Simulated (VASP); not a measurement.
Given:

```yaml
crystal:
  lattice:
    - [0.00000, 3.04000, 3.04000]
    - [3.04000, 0.00000, 3.04000]
    - [3.04000, 3.04000, 0.00000]
  atoms:
    - { symbol: Hg, position: [0.00000, 0.00000, 0.00000] }
    - { symbol: Se, position: [0.25000, 0.25000, 0.25000] }
```

These are PBE GGA, VASP's PBE PAW potentials (set 64) (plane waves; VASP 6.6.1) values and carry that method's errors. Settings: 400 eV cut-off, 4×4×4 Γ-centred mesh, Gaussian smearing of 0.050 eV, potentials Hg Se.

**Question.** Give the stress tensor in GPa (positive for a compressed cell).

**Answer.** 
```
5.31  0.00  0.00
0.00  5.31  0.00
0.00  0.00  5.31
```
The pressure is its mean diagonal, 5.31 GPa.

The compound is HgSe in the zinc blende structure. The cell was not relaxed at this level. The k-mesh is coarse (spacing up to 0.45 per Å, 2π included), so the numbers may not be converged in it. The run is one of a series of settings (KPOINTS 4×4×4 Γ-centred mesh against the base run), some of them coarse on purpose.
